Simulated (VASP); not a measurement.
Calculation: PBE GGA, VASP's PBE PAW potentials (set 64) (plane waves; VASP).

VASP input:

### POSCAR
```
NiSi2
1
    0.0545114875     2.7255743733     2.7255743733
    2.7800858608     0.0000000000     2.7800858608
    2.7255743733     2.7255743733     0.0545114875
Si Ni
2 1
Direct
  0.2500000000   0.2500000000   0.2500000000
  0.7500000000   0.7500000000   0.7500000000
  0.0000000000   0.0000000000   0.0000000000
```

### KPOINTS
```
K-points
0
G
10 10 10
```

INCAR:
```
SYSTEM = NiSi2
PREC = Accurate
ENCUT = 480
EDIFF = 1E-7
NELM = 100
ALGO = Normal
LREAL = .FALSE.
LASPH = .TRUE.
ISMEAR = 1
SIGMA = 0.1
GGA = PE
LMAXMIX = 4
LWAVE = .FALSE.
LCHARG = .FALSE.
ISIF = 2
IBRION = 2
NSW = 30
EDIFFG = -0.01
```

POTCAR, in this order: Si Ni (PBE.64 set). Program: vasp_std.

### Question
Estimate the energy per atom (σ→0), band gap (on the k-mesh).

### Answer

```json
{
  "energy per atom (σ→0)": "-5.785 eV/atom",
  "band gap (on the k-mesh)": "none (metal, semimetal or under 0.01 eV)"
}
```

**OSZICAR**
```
...
DAV:   1    -0.173543009114E+02   -0.13937E-02   -0.95460E-02  4871   0.219E+00    0.998E-02
DAV:   2    -0.173547948842E+02   -0.49397E-03   -0.51046E-03  5519   0.666E-01    0.571E-02
DAV:   3    -0.173547690418E+02    0.25842E-04   -0.90625E-05  5279   0.948E-02    0.241E-02
DAV:   4    -0.173547707928E+02   -0.17510E-05   -0.29619E-05  5678   0.446E-02    0.566E-03
DAV:   5    -0.173547704746E+02    0.31821E-06   -0.52989E-06  5504   0.348E-02    0.610E-03
DAV:   6    -0.173547701538E+02    0.32076E-06   -0.14525E-06  6308   0.235E-02    0.219E-03
DAV:   7    -0.173547701605E+02   -0.66689E-08   -0.19611E-07  4403   0.377E-03
   3 F= -.17354770E+02 E0= -.17354901E+02  d E =-.764564E-02
```

The compound is NiSi2 in the fluorite structure. This cell was strained or had an atom moved on purpose. Symmetry was kept, so distortions that lower it aren't found. The run is not spin-polarised, so no magnetic state was tried.
